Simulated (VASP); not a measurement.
## VASP inputs for TlF (strained CsCl)

INCAR

```
ISMEAR = 0
METAGGA = R2SCAN
LREAL = .FALSE.
LASPH = .TRUE.
ENCUT = 520
SIGMA = 0.01
EDIFF = 1E-7
LCHARG = .FALSE.
PREC = Accurate
IBRION = -1
NSW = 0
NBANDS = 17
ALGO = Normal
LWAVE = .FALSE.
NELM = 120
ISIF = 2
```

KPOINTS

```
KPOINTS created by Atomic Simulation Environment
0
Gamma
8 8 8
0 0 0
```

KPOINTS_OPT

```
special points
5
Reciprocal
0.0000000000 0.0000000000 0.0000000000 1
0.0000000000 0.5000000000 0.0000000000 1
0.5000000000 0.5000000000 0.0000000000 1
0.5000000000 0.5000000000 0.5000000000 1
0.0000000000 0.0000000000 0.5000000000 1
```

POSCAR

```
Tl F
 1.0000000000000000
     3.2935479136999999   -0.0665295335000000   -0.0665295335000000
    -0.0665295335000000    3.2935479136999999   -0.0665295335000000
    -0.0665295335000000   -0.0665295335000000    3.2935479136999999
 Tl  F
   1   1
Cartesian
  0.0000000000000000  0.0000000000000000  0.0000000000000000
  1.5802444233500001  1.5802444233500001  1.5802444233499995
```

VASP ran with the recommended PBE PAW datasets (20 valence electrons in the cell).

Q: Estimate the main results of this run.

A: gap between bands v and c 1.22 eV; least direct gap 2.05 eV; pressure 3.4 GPa.

Band v is the last that the valence electrons fill when counted band by band, and c is the next. Levels in eV from the top of v:

| point | v−1 | v | c | c+1 |
| --- | --- | --- | --- | --- |
| Γ | -3.17 | -3.17 | 9.99 | 9.99 |
| X | -2.85 | -0.82 | 1.22 | 10.41 |
| M | -2.94 | -2.57 | 4.07 | 4.58 |
| R | -3.33 | 0.00 | 3.30 | 3.30 |

Cost: the r2SCAN single point behind this (2 atoms in its input) took 67 s of wall time on one MPI rank of Intel Xeon 6975P-C. Launch command: `mpirun -np 1 vasp_std`. The host was shared with other jobs, which can slow a run.
